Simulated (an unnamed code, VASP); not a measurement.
# TePtSe: VASP beside the unnamed code

Wanted: the spread between two codes on one cell, functional and k mesh. The cell is taken from a series of runs on this material, whose earlier steps may have relaxed, scaled, displaced or heated it; both programs get it as it stands.

Method: plane waves, with VASP 6.6.1 beside it; PBEsol, in the unnamed code.

### 1. Set-up

The cell holds 3 atoms: 1 Pt, 1 Se and 1 Te. Cell: a = 3.994 Å, b = 3.880 Å, c = 30.000 Å, α = 90.0°, β = 90.0°, γ = 121.0°. Vacuum lies along c.

### 2. The unnamed code: zone-centre phonons, PBEsol, pair 1

The unnamed code runs on its PAW soft_1 files.

Second derivatives magnify differences that forces hide, and they need a tight electronic threshold.

input.yaml reads:

```yaml
crystal:
  lattice:
    - [3.9942083623, 0.0, 0.0]
    - [-1.9971041812, 3.3260441441, 0.0]
    - [0.0, 0.0, 30.0]
  atoms:
    - { symbol: Pt, position: [0.0006752853, 0.0013505705, 0.333463952] }
    - { symbol: Se, position: [0.3367629672, 0.6735259344, 0.3747088213] }
    - { symbol: Te, position: [0.6625617475, 0.325123495, 0.2884938934] }
  periodic: [true, true, false]
kpoints:
  mp_grid: { grid: [9, 9, 1] }
hamiltonian:
  xc: pbesol
  pseudopotentials: { kind: paw, paw: { folder: soft_1 }, xc_functional: pbe }
scf:
  occupations: { method: fixed }
output:
  eigenvalues: true
phonons:
  method: dfpt
```

On the command line:

```sh
$ dft run input.yaml --threads 4 --pin off --max-ram 16384MiB --backend cpu --events-out ev --progress --plain --runs-dir out
```

Numbers of over 12 decimals in the logs are rounded to 6 here.

What it wrote:

```text
zone centre: on kpoints.mp_grid the ground state, and the responses unless they are solved on pairs of k-points, stand on 25 of the mesh's 81 k-points, reduced under 2 symmetry operations, with k and −k counted as one. Each operation leaves every solved displacement unchanged or reverses it
Engine: dft, aarch64-unknown-linux-gnu
Pseudopotentials: kind: paw
Pseudopotential: Pt, paw, valence charge 18, recommended cutoff 420 eV (normal), soft_1/Pt.paw
Pseudopotential: Se, paw, valence charge 16, recommended cutoff 420 eV (normal), soft_1/Se.paw
Pseudopotential: Te, paw, valence charge 16, recommended cutoff 420 eV (normal), soft_1/Te.paw
Functional definition: PBEsol
  exchange = pbesol_x
  correlation = pbesol_c
Crystal: 3 atoms, lattice volume = 398.547 Å³
Basis set: ecut = 420 eV, 7833 PW (Γ), exchange–correlation on 54×54×432 points (8 copies of the dense FFT grid, shifted against one another)
Bands: 30, of which v1, the nominal top of the filled ones, is band 25 counted from 1 (24 counted from 0)
Symmetry: 2 space group operations
k-points: 25 of 81 (time reversal used)
Non-local potential: Pt, projectors of the file, l = 0: 3, l = 1: 2, l = 2: 2, l = 3: 1
Non-local potential: Se, projectors of the file, l = 0: 2, l = 1: 2, l = 2: 3, l = 3: 1
Non-local potential: Te, projectors of the file, l = 0: 2, l = 1: 2, l = 2: 2, l = 3: 1
PAW form: soft (Blöchl's): semilocal exchange-correlation on the pseudo side does not see the compensation charge
PAW frozen core: Pt, regenerated for the run's functional, and the local potential with it (the file was generated under x = pbe(κ = 0.804, μ = 0.219515), c = pbe(β = 0.066725))
PAW frozen core: Se, regenerated for the run's functional, and the local potential with it (the file was generated under x = pbe(κ = 0.804, μ = 0.219515), c = pbe(β = 0.066725))
PAW frozen core: Te, regenerated for the run's functional, and the local potential with it (the file was generated under x = pbe(κ = 0.804, μ = 0.219515), c = pbe(β = 0.066725))
PAW one-centre angular grid: Pt, 590 points (default); XC on 64 Gauss nodes
PAW one-centre angular grid: Se, 590 points (default); XC on 64 Gauss nodes
PAW one-centre angular grid: Te, 590 points (default); XC on 64 Gauss nodes
Initial density: superposition of atomic densities (neutral atoms: chi_scale 0, normalization atom)
Initial wavefunctions: pseudopotential atomic-orbital guess
Functional: x = pbesol(κ = 0.804, μ = 0.123457), c = pbesol(β = 0.046)
SCF iter   1: F=—  HF=-24712.852909 eV  |F-HF|=—  |Δ(HF+E_count)|=         —  Δρ=2.87e-2  dr2=3.85e0  ethr=3.10e-3  ⟨swp⟩=7.2  Hψ=3368  notcnv=0  defer=74
preconditioner: auto → Resta (q_TF=auto, 1.930 Å⁻¹)  ε∞=2.0  [insulator: Δε(μ)=1.424 eV  Ē_g=8.861 eV  n_scr=44 (ndim 8)  ℏωp=8.7 eV  f_vac=0.783  ε∞_Penn≈2.0  vacuum switching on, ρ_ref=5.7e-3 e/Å³]
SCF iter   2: F=—  HF=-24712.766036 eV  |F-HF|=—  |Δ(HF+E_count)|=   8.69e-2  Δρ=1.92e-2  dr2=5.08e0  ethr=3.10e-3  ⟨swp⟩=4.3  Hψ=2000  notcnv=0  defer=75
SCF iter   3: F=—  HF=-24712.192716 eV  |F-HF|=—  |Δ(HF+E_count)|=   5.73e-1  Δρ=8.08e-3  dr2=8.34e-1  ethr=3.10e-3  ⟨swp⟩=4.2  Hψ=1606  notcnv=0  defer=75
SCF iter   4: F=—  HF=-24712.118601 eV  |F-HF|=—  |Δ(HF+E_count)|=   7.41e-2  Δρ=6.00e-3  dr2=9.81e-2  ethr=1.67e-3  ⟨swp⟩=3.8  Hψ=1157  notcnv=0  defer=75
SCF iter   5: F=—  HF=-24712.102729 eV  |F-HF|=—  |Δ(HF+E_count)|=   1.59e-2  Δρ=1.81e-3  dr2=2.51e-2  ethr=1.96e-4  ⟨swp⟩=2.8  Hψ=1150  notcnv=0  defer=75
SCF iter   6: F=—  HF=-24712.100825 eV  |F-HF|=—  |Δ(HF+E_count)|=   1.90e-3  Δρ=2.96e-4  dr2=3.69e-4  ethr=5.02e-5  ⟨swp⟩=3.5  Hψ=1116  notcnv=0  defer=75
SCF iter   7: F=—  HF=-24712.100889 eV  |F-HF|=—  |Δ(HF+E_count)|=   6.43e-5  Δρ=9.73e-5  dr2=9.94e-5  ethr=7.38e-7  ⟨swp⟩=3.9  Hψ=1691  notcnv=0  defer=75
SCF iter   8: F=—  HF=-24712.100891 eV  |F-HF|=—  |Δ(HF+E_count)|=   1.97e-6  Δρ=3.12e-5  dr2=1.60e-5  ethr=1.99e-7  ⟨swp⟩=2.0  Hψ=962  notcnv=0  defer=75
SCF iter   9: F=—  HF=-24712.100896 eV  |F-HF|=—  |Δ(HF+E_count)|=   5.27e-6  Δρ=9.86e-6  dr2=1.20e-6  ethr=3.19e-8  ⟨swp⟩=2.0  Hψ=1052  notcnv=0  defer=75
SCF iter  10: F=—  HF=-24712.100998 eV  |F-HF|=—  |Δ(HF+E_count)|=   1.02e-4  Δρ=3.18e-6  dr2=1.38e-7  ethr=2.39e-9  ⟨swp⟩=3.6  Hψ=1622  notcnv=0  defer=75
SCF iter  11: F=—  HF=-24712.100998 eV  |F-HF|=—  |Δ(HF+E_count)|=   3.38e-9  Δρ=1.08e-6  dr2=1.29e-8  ethr=2.76e-10  ⟨swp⟩=3.2  Hψ=1288  notcnv=0  defer=75
SCF iter  12: F=—  HF=-24712.100998 eV  |F-HF|=—  |Δ(HF+E_count)|=  7.39e-10  Δρ=5.83e-7  dr2=2.33e-9  ethr=2.59e-11  ⟨swp⟩=3.2  Hψ=1352  notcnv=0  defer=75
SCF iter  13: F=—  HF=-24712.100998 eV  |F-HF|=—  |Δ(HF+E_count)|=  4.95e-10  Δρ=1.59e-7  dr2=1.68e-10  ethr=4.66e-12  ⟨swp⟩=3.0  Hψ=1147  notcnv=0  defer=75
SCF iter  14: F=-24712.100998 eV  HF=-24712.100998 eV  |F-HF|=3.64e-12  |Δ(HF+E_count)|=  9.35e-10  Δρ=4.28e-8  dr2=1.15e-11  ethr=1.00e-12  ⟨swp⟩=30.2  Hψ=7802  notcnv=0
SCF 1 converged in 14 iterations: F = -24712.100998 eV  dr2 = 1.15e-11
  greatest PAW one-centre occupation: 1.000 electrons in one spin orbital (limit 2), on the Pt atom at site 0 (counted from 0), in its partial waves of l = 0
DFPT response loops at Γ: preconditioner auto → none (the input reference at scf.mixing.eps_inf says where Resta's filter doesn't serve); β = 0.50; Broyden in place of MSR1
SCF converged after 14 iterations
Free energy (F): -24712.100998 eV
Harris-Foulkes:  -24712.100998 eV  (|F-HF|=3.64e-12)
Internal energy: -24712.100998 eV  (E = F + TS)
E sigma→0 (E₀):  -24712.100998 eV
Fermi energy:    -5.258277 eV
--- Per-component energies (eV) ---
  E_band       = -1725.338515
  E_kinetic    = 878.931637
  E_local      = -111487.911897  (includes V_loc(G=0)·N_el)
  E_nonlocal   = -77.328154
  E_hartree    = 55164.993832
  E_xc         = -436.399984
  E_vxc        = -462.168714  (∫ρ·V_xc dr)
  E_paw        = -16026.343972  (= ΣΔE_a)
  E_vpaw       = -906.849401  (= ΣTr[D̂ρ^β])
  E_aug_tail   = 0.000828  (compensation charges beyond the density's cutoff)
  E_ewald      = 47270.286418
  E_core_change = 1.670294  (= ΣΔE_core)
  E_smearing   = -0.000000  (= −TS)
  E_closure    = -0.000000  (closes the sum)
  Σ components = -24712.100998   (vs F -24712.100998, Δ=0.00e0)
--- Band table (eV; the first three rows and the last of 25) ---
  k-point 0: bands = [... 21 lower, -6.8418, -5.8027, -5.5428, -5.2583, -2.6175, -2.6161, -1.4171 (-1.4172°), -0.4287, ... 1 higher]
  k-point 1: bands = [... 21 lower, -7.1275, -5.6869, -5.6113, -5.4326, -3.4185, -2.8278, -0.9923 (-0.9927°), -0.1101, ... 1 higher]
  k-point 2: bands = [... 21 lower, -7.6217, -6.0760, -5.9700, -5.2651, -4.3038, -3.0488, -0.6256 (-0.6256°), -0.2875, ... 1 higher]
  k-point 24: bands = [... 21 lower, -8.0615, -6.9911, -6.9277, -5.8040, -4.0875, -3.5346, 0.0088 (0.0088°), 0.7257, ... 1 higher]
  ° read free of the cell's end (the report's vacuum.weakly_bound_levels)
--- Phonons (Γ-DFPT): 9 representative perturbations + reference, on 25 of 81 k-points (Σ response iterations 39) ---
  k mesh reduced under 2 symmetry operations, with k and −k counted as one. Each operation leaves every solved displacement unchanged or reverses it
  ASR residual: 1.570e-4 → 0.000e0 eV/Å²; symmetrization residual: 7.238e-5 eV/Å²
  ASR residual per site (eV/Å²): 1.57e-4 6.45e-5 1.18e-4
  Γ frequencies (cm⁻¹): 0.00 0.00 0.00 145.78 152.00 170.16 183.23 191.01 205.05
  non-analytic LO–TO correction: not included (Born effective charges unavailable; polar crystals: no LO–TO splitting at Γ)
```

Elapsed: 2 min, on 4 threads of Arm Neoverse V1, shared host; peak memory 1.5 GiB.

Reading the cycles: dr2 is the Hartree energy of the density residual (eV), the measure of convergence; HF is the Harris–Foulkes estimate of the energy, which meets the free energy F at convergence.

[end of part 1 of 3]

[Lines on the potential files, build, host, timing and source positions are cut from VASP's logs without a mark.]

[Logs are printed without paths, hosts, clocks, repeated set-up lines and the standing remarks that a program may print on its own settings, such as how far it seeks lower states.]

[Hosts, paths, dates, database ids (printed as entryN), source tags and the programs' standing remarks are cut or masked in the printed files.]

[VASP runs that did not converge can be left out without a line of their own.]
